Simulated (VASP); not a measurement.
# BBrCl₂: anharmonic free energy of a molecule in internal coordinates

BBrCl₂, molecule in box, 4 atoms in the cell. PBE, thermodynamic integration from a harmonic reference in internal coordinates; PAW potentials Cl, B, Br (PBE set).

Temperature (K): 300; Time per coupling point (ps): 150; Force field (from an earlier run): trained on the fly.

## Input

INCAR.step1:
```
PREC = Normal
ENCUT = 320
ISYM = 0
ISMEAR = 0
SIGMA = 0.05
LWAVE = False
LCHARG = False
ML_LMLFF = True
ML_MODE = run
NWRITE = 0
IBRION = 0
ISIF = 2
TEBEG = 300
POTIM = 0.7
RANDOM_SEED = 15838 0 0
MDALGO = 1
ANDERSEN_PROB = 0.014
TILAMBDA = 0.019855
NSW = 214290
ML_OUTBLOCK = 10
```

INCAR.step2, as INCAR.step1 but for:
```
- RANDOM_SEED = 15838 0 0
- TILAMBDA = 0.019855
+ RANDOM_SEED = 673404 0 0
+ TILAMBDA = 0.101667
```

INCAR.step3 to INCAR.step8 change the same tags again: RANDOM_SEED = 649544 0 0, 603131 0 0, 621472 0 0, 574857 0 0, 830145 0 0, 672474 0 0; TILAMBDA = 0.237234, 0.408283, 0.591717, 0.762766, 0.898333, 0.980145.

KPOINTS:
```
k-points
0
Gamma
  1 1 1
```

ICONST:
```
R 1 3 3
R 2 3 3
R 3 4 3
A 2 3 4 3
A 2 3 1 3
A 4 3 1 3
T 2 4 1 3 3
```

POSCAR:
```
BBrCl2
   1.00000000000000
     8.0000000000000000    0.0000000000000000    0.0000000000000000
     0.0000000000000000    9.0000000000000000    0.0000000000000000
     0.0000000000000000    0.0000000000000000    9.0000000000000000
  Cl              B               Br
     2     1     1
Direct
     0.5315627137783298    0.6486896278384413    0.6519947093170502
     0.5315839773580588    0.4087389515129646    0.4171352692557539
     0.4643684349683340    0.5814730658043687    0.4806468210953264
     0.3159567776231172    0.6983026527070580    0.3614693020031361
```

Commands (each step's output is kept before the next begins):
```
cat potpaw_PBE.64/Cl/POTCAR potpaw_PBE.64/B/POTCAR potpaw_PBE.64/Br/POTCAR > POTCAR
cp ../ML_FF ML_FF
cp ../HESSEMAT HESSEMAT
cp ../POSCAR.min POSCAR
cp INCAR.step1 INCAR
mpirun -np 4 vasp_gam > vasp.out
cp ../POSCAR.min POSCAR
cp INCAR.step2 INCAR
mpirun -np 4 vasp_gam > vasp.out
cp ../POSCAR.min POSCAR
cp INCAR.step3 INCAR
mpirun -np 4 vasp_gam > vasp.out
cp ../POSCAR.min POSCAR
cp INCAR.step4 INCAR
mpirun -np 4 vasp_gam > vasp.out
cp ../POSCAR.min POSCAR
cp INCAR.step5 INCAR
mpirun -np 4 vasp_gam > vasp.out
cp ../POSCAR.min POSCAR
cp INCAR.step6 INCAR
mpirun -np 4 vasp_gam > vasp.out
cp ../POSCAR.min POSCAR
cp INCAR.step7 INCAR
mpirun -np 4 vasp_gam > vasp.out
cp ../POSCAR.min POSCAR
cp INCAR.step8 INCAR
mpirun -np 4 vasp_gam > vasp.out
```

## Result

- Anharmonic free energy (meV a molecule): -4.4
- Standard error (meV a molecule): 1.69

Integrand over the coupling parameter:

| Lambda | Weight | Integrand (meV/atom) | Standard error |
|---|---|---|---|
| 0.0199 | 0.0506 | 1.06 | 0.63 |
| 0.1017 | 0.1112 | 2.06 | 0.39 |
| 0.2372 | 0.1569 | 1.24 | 0.40 |
| 0.4083 | 0.1813 | 0.42 | 0.91 |
| 0.5917 | 0.1813 | -1.91 | 1.24 |
| 0.7628 | 0.1569 | -4.96 | 1.44 |
| 0.8983 | 0.1112 | -2.51 | 1.61 |
| 0.9801 | 0.0506 | -5.06 | 2.00 |

ICONST:
```
R 1 3 3
R 2 3 3
R 3 4 3
A 2 3 4 3
A 2 3 1 3
A 4 3 1 3
T 2 4 1 3 3
```

REPORT:
```
TILAMBDA =  0.98014500
                MDALGO =   1
         ANDERSEN_PROB =  0.01400000
               SCALING =       0
                 CNEXP =     9.000   14.000
           RANDOM_SEED =            672474                0                0

   original number of atomic DOF:          9
   number of independent constraints:      0
   number of active DOF:                   9

  Atomic velocities initialized by STEP_tb

========================================
         MD step No.      10
========================================

  >Thermodynamic Integration
              E(lambda=0)       E(lambda=1)         E(1)-E(0)
   e_ti>   -0.15206994E+02   -0.15205297E+02    0.16968609E-02

  >Harmonic_coord
   hc> R          1.78313         1.74158
   hc> R          1.68913         1.74146
   hc> R          1.90198         1.91461
   hc> A          2.13967         2.09192
   hc> A          2.06793         2.10067
   hc> A          2.07487         2.09060
   hc> T          0.02235        -0.00057

  >Energies
                    E_tot             E_pot             E_kin               EPS                ES
[... 17 lines left out ...]
              E(lambda=0)       E(lambda=1)         E(1)-E(0)
   e_ti>   -0.15127807E+02   -0.15231441E+02   -0.10363415E+00

  >Harmonic_coord
   hc> R          1.78476         1.74158
   hc> R          1.72121         1.74146
   hc> R          2.00530         1.91461
   hc> A          2.05320         2.09192
   hc> A          2.09989         2.10067
   hc> A          2.12151         2.09060
   hc> T         -0.08081        -0.00057

  >Energies
                    E_tot             E_pot             E_kin               EPS                ES
   e_b>   -0.15157481E+02   -0.15231441E+02    0.73960224E-01    0.00000000E+00    0.00000000E+00

  >Temperature
               T_sim     T_inst
   tmprt>    300.000    190.726

  >Thermostat, num. of collisions:                0

           RANDOM_SEED =            672474           285881                7
```

REPORT.step1:
```
TILAMBDA =  0.01985500
                MDALGO =   1
         ANDERSEN_PROB =  0.01400000
               SCALING =       0
                 CNEXP =     9.000   14.000
           RANDOM_SEED =             15838                0                0

   original number of atomic DOF:          9
   number of independent constraints:      0
   number of active DOF:                   9

  Atomic velocities initialized by STEP_tb

========================================
         MD step No.      10
========================================

  >Thermodynamic Integration
              E(lambda=0)       E(lambda=1)         E(1)-E(0)
   e_ti>   -0.15208872E+02   -0.15208209E+02    0.66285135E-03

  >Harmonic_coord
   hc> R          1.69229         1.74158
   hc> R          1.78539         1.74146
   hc> R          1.91503         1.91461
   hc> A          2.05316         2.09192
   hc> A          2.12358         2.10067
   hc> A          2.10445         2.09060
   hc> T         -0.03939        -0.00057

  >Energies
                    E_tot             E_pot             E_kin               EPS                ES
[... 17 lines left out ...]
              E(lambda=0)       E(lambda=1)         E(1)-E(0)
   e_ti>   -0.15057059E+02   -0.15038084E+02    0.18974906E-01

  >Harmonic_coord
   hc> R          1.82972         1.74158
   hc> R          1.66065         1.74146
   hc> R          1.83032         1.91461
   hc> A          2.11997         2.09192
   hc> A          2.06717         2.10067
   hc> A          2.09604         2.09060
   hc> T         -0.00127        -0.00057

  >Energies
                    E_tot             E_pot             E_kin               EPS                ES
   e_b>   -0.14957891E+02   -0.15038084E+02    0.80193133E-01    0.00000000E+00    0.00000000E+00

  >Temperature
               T_sim     T_inst
   tmprt>    300.000    206.799

  >Thermostat, num. of collisions:                0

           RANDOM_SEED =             15838           285880                7
```

REPORT.step2:
```
TILAMBDA =  0.10166700
                MDALGO =   1
         ANDERSEN_PROB =  0.01400000
               SCALING =       0
                 CNEXP =     9.000   14.000
           RANDOM_SEED =            673404                0                0

   original number of atomic DOF:          9
   number of independent constraints:      0
   number of active DOF:                   9

  Atomic velocities initialized by STEP_tb

========================================
         MD step No.      10
========================================

  >Thermodynamic Integration
              E(lambda=0)       E(lambda=1)         E(1)-E(0)
   e_ti>   -0.15233225E+02   -0.15232895E+02    0.33058774E-03

  >Harmonic_coord
   hc> R          1.71466         1.74158
   hc> R          1.72627         1.74146
   hc> R          1.93785         1.91461
   hc> A          2.05660         2.09192
   hc> A          2.12243         2.10067
   hc> A          2.10040         2.09060
   hc> T         -0.05304        -0.00057

  >Energies
                    E_tot             E_pot             E_kin               EPS                ES
[... 17 lines left out ...]
              E(lambda=0)       E(lambda=1)         E(1)-E(0)
   e_ti>   -0.15212150E+02   -0.15212606E+02   -0.45612261E-03

  >Harmonic_coord
   hc> R          1.72611         1.74158
   hc> R          1.75749         1.74146
   hc> R          1.94254         1.91461
   hc> A          2.16900         2.09192
   hc> A          2.04341         2.10067
   hc> A          2.06876         2.09060
   hc> T          0.03805        -0.00057

  >Energies
                    E_tot             E_pot             E_kin               EPS                ES
   e_b>   -0.15105036E+02   -0.15212606E+02    0.10756970E+00    0.00000000E+00    0.00000000E+00

  >Temperature
               T_sim     T_inst
   tmprt>    300.000    277.397

  >Thermostat, num. of collisions:                0

           RANDOM_SEED =            673404           285881                7
```

REPORT.step3:
```
TILAMBDA =  0.23723400
                MDALGO =   1
         ANDERSEN_PROB =  0.01400000
               SCALING =       0
                 CNEXP =     9.000   14.000
           RANDOM_SEED =            649544                0                0

   original number of atomic DOF:          9
   number of independent constraints:      0
   number of active DOF:                   9

  Atomic velocities initialized by STEP_tb

========================================
         MD step No.      10
========================================

  >Thermodynamic Integration
              E(lambda=0)       E(lambda=1)         E(1)-E(0)
   e_ti>   -0.15217745E+02   -0.15215254E+02    0.24909135E-02

  >Harmonic_coord
   hc> R          1.74808         1.74158
   hc> R          1.68962         1.74146
   hc> R          1.94570         1.91461
   hc> A          2.08111         2.09192
   hc> A          2.15616         2.10067
   hc> A          2.04571         2.09060
   hc> T         -0.01172        -0.00057

  >Energies
                    E_tot             E_pot             E_kin               EPS                ES
[... 17 lines left out ...]
              E(lambda=0)       E(lambda=1)         E(1)-E(0)
   e_ti>   -0.15203342E+02   -0.15197890E+02    0.54519056E-02

  >Harmonic_coord
   hc> R          1.70649         1.74158
   hc> R          1.76631         1.74146
   hc> R          1.89331         1.91461
   hc> A          2.03263         2.09192
   hc> A          2.05002         2.10067
   hc> A          2.19897         2.09060
   hc> T         -0.03787        -0.00057

  >Energies
                    E_tot             E_pot             E_kin               EPS                ES
   e_b>   -0.15099712E+02   -0.15197890E+02    0.98177652E-01    0.00000000E+00    0.00000000E+00

  >Temperature
               T_sim     T_inst
   tmprt>    300.000    253.177

  >Thermostat, num. of collisions:                0

           RANDOM_SEED =            649544           285880                7
```

REPORT.step4:
```
TILAMBDA =  0.40828300
                MDALGO =   1
         ANDERSEN_PROB =  0.01400000
               SCALING =       0
                 CNEXP =     9.000   14.000
           RANDOM_SEED =            603131                0                0

   original number of atomic DOF:          9
   number of independent constraints:      0
   number of active DOF:                   9

  Atomic velocities initialized by STEP_tb

========================================
         MD step No.      10
========================================

  >Thermodynamic Integration
              E(lambda=0)       E(lambda=1)         E(1)-E(0)
   e_ti>   -0.15217293E+02   -0.15215981E+02    0.13122115E-02

  >Harmonic_coord
   hc> R          1.69391         1.74158
   hc> R          1.73220         1.74146
   hc> R          1.95500         1.91461
   hc> A          2.04638         2.09192
   hc> A          2.11812         2.10067
   hc> A          2.11826         2.09060
   hc> T         -0.01815        -0.00057

  >Energies
                    E_tot             E_pot             E_kin               EPS                ES
[... 17 lines left out ...]
              E(lambda=0)       E(lambda=1)         E(1)-E(0)
   e_ti>   -0.15209408E+02   -0.15206272E+02    0.31355560E-02

  >Harmonic_coord
   hc> R          1.72393         1.74158
   hc> R          1.78851         1.74146
   hc> R          1.92006         1.91461
   hc> A          2.14406         2.09192
   hc> A          2.09644         2.10067
   hc> A          2.04184         2.09060
   hc> T          0.02424        -0.00057

  >Energies
                    E_tot             E_pot             E_kin               EPS                ES
   e_b>   -0.14960702E+02   -0.15206272E+02    0.24557061E+00    0.00000000E+00    0.00000000E+00

  >Temperature
               T_sim     T_inst
   tmprt>    300.000    633.269

  >Thermostat, num. of collisions:                0

           RANDOM_SEED =            603131           285880                7
```

REPORT.step5:
```
TILAMBDA =  0.59171700
                MDALGO =   1
         ANDERSEN_PROB =  0.01400000
               SCALING =       0
                 CNEXP =     9.000   14.000
           RANDOM_SEED =            621472                0                0

   original number of atomic DOF:          9
   number of independent constraints:      0
   number of active DOF:                   9

  Atomic velocities initialized by STEP_tb

========================================
         MD step No.      10
========================================

  >Thermodynamic Integration
              E(lambda=0)       E(lambda=1)         E(1)-E(0)
   e_ti>   -0.15251033E+02   -0.15250991E+02    0.42177503E-04

  >Harmonic_coord
   hc> R          1.72499         1.74158
   hc> R          1.74221         1.74146
   hc> R          1.91404         1.91461
   hc> A          2.06564         2.09192
   hc> A          2.11431         2.10067
   hc> A          2.10299         2.09060
   hc> T          0.01373        -0.00057

  >Energies
                    E_tot             E_pot             E_kin               EPS                ES
[... 17 lines left out ...]
              E(lambda=0)       E(lambda=1)         E(1)-E(0)
   e_ti>   -0.15197380E+02   -0.15168272E+02    0.29107553E-01

  >Harmonic_coord
   hc> R          1.74600         1.74158
   hc> R          1.73119         1.74146
   hc> R          1.90459         1.91461
   hc> A          1.98413         2.09192
   hc> A          2.21061         2.10067
   hc> A          2.08805         2.09060
   hc> T         -0.01698        -0.00057

  >Energies
                    E_tot             E_pot             E_kin               EPS                ES
   e_b>   -0.15140079E+02   -0.15168272E+02    0.28192830E-01    0.00000000E+00    0.00000000E+00

  >Temperature
               T_sim     T_inst
   tmprt>    300.000     72.703

  >Thermostat, num. of collisions:                0

           RANDOM_SEED =            621472           285881                7
```

REPORT.step6:
```
TILAMBDA =  0.76276600
                MDALGO =   1
         ANDERSEN_PROB =  0.01400000
               SCALING =       0
                 CNEXP =     9.000   14.000
           RANDOM_SEED =            574857                0                0

   original number of atomic DOF:          9
   number of independent constraints:      0
   number of active DOF:                   9

  Atomic velocities initialized by STEP_tb

========================================
         MD step No.      10
========================================

  >Thermodynamic Integration
              E(lambda=0)       E(lambda=1)         E(1)-E(0)
   e_ti>   -0.15234615E+02   -0.15232964E+02    0.16510676E-02

  >Harmonic_coord
   hc> R          1.73754         1.74158
   hc> R          1.69991         1.74146
   hc> R          1.91629         1.91461
   hc> A          2.10118         2.09192
   hc> A          2.09502         2.10067
   hc> A          2.08628         2.09060
   hc> T         -0.02252        -0.00057

  >Energies
                    E_tot             E_pot             E_kin               EPS                ES
[... 17 lines left out ...]
              E(lambda=0)       E(lambda=1)         E(1)-E(0)
   e_ti>   -0.15189732E+02   -0.15212246E+02   -0.22513405E-01

  >Harmonic_coord
   hc> R          1.77774         1.74158
   hc> R          1.69165         1.74146
   hc> R          1.94078         1.91461
   hc> A          2.16735         2.09192
   hc> A          2.07794         2.10067
   hc> A          2.03052         2.09060
   hc> T          0.06918        -0.00057

  >Energies
                    E_tot             E_pot             E_kin               EPS                ES
   e_b>   -0.15131698E+02   -0.15212246E+02    0.80547841E-01    0.00000000E+00    0.00000000E+00

  >Temperature
               T_sim     T_inst
   tmprt>    300.000    207.714

  >Thermostat, num. of collisions:                0

           RANDOM_SEED =            574857           285880                7
```

REPORT.step7:
```
TILAMBDA =  0.89833300
                MDALGO =   1
         ANDERSEN_PROB =  0.01400000
               SCALING =       0
                 CNEXP =     9.000   14.000
           RANDOM_SEED =            830145                0                0

   original number of atomic DOF:          9
   number of independent constraints:      0
   number of active DOF:                   9

  Atomic velocities initialized by STEP_tb

========================================
         MD step No.      10
========================================

  >Thermodynamic Integration
              E(lambda=0)       E(lambda=1)         E(1)-E(0)
   e_ti>   -0.15243277E+02   -0.15243159E+02    0.11822927E-03

  >Harmonic_coord
   hc> R          1.73871         1.74158
   hc> R          1.72508         1.74146
   hc> R          1.91396         1.91461
   hc> A          2.07657         2.09192
   hc> A          2.10368         2.10067
   hc> A          2.09860         2.09060
   hc> T         -0.05693        -0.00057

  >Energies
                    E_tot             E_pot             E_kin               EPS                ES
[... 17 lines left out ...]
              E(lambda=0)       E(lambda=1)         E(1)-E(0)
   e_ti>   -0.15113177E+02   -0.15102310E+02    0.10867081E-01

  >Harmonic_coord
   hc> R          1.74705         1.74158
   hc> R          1.74258         1.74146
   hc> R          1.93546         1.91461
   hc> A          2.17511         2.09192
   hc> A          1.90432         2.10067
   hc> A          2.20332         2.09060
   hc> T          0.01977        -0.00057

  >Energies
                    E_tot             E_pot             E_kin               EPS                ES
   e_b>   -0.15022865E+02   -0.15102310E+02    0.79445019E-01    0.00000000E+00    0.00000000E+00

  >Temperature
               T_sim     T_inst
   tmprt>    300.000    204.870

  >Thermostat, num. of collisions:                0

           RANDOM_SEED =            830145           285880                7
```

Limits: ML_FF is the force field of an earlier training run on this subject; POSCAR.min is its relaxed minimum; HESSEMAT holds the Hessian at that minimum; forces come from a force field fitted to DFT on this subject alone; the box is small, so the result also holds how the molecule's energy changes with its orientation towards its periodic images, which isn't anharmonicity.

VASP 6.6.1 took 1124 s on 4 cores (Intel Xeon Platinum 8488C (Sapphire Rapids)), a shared host.
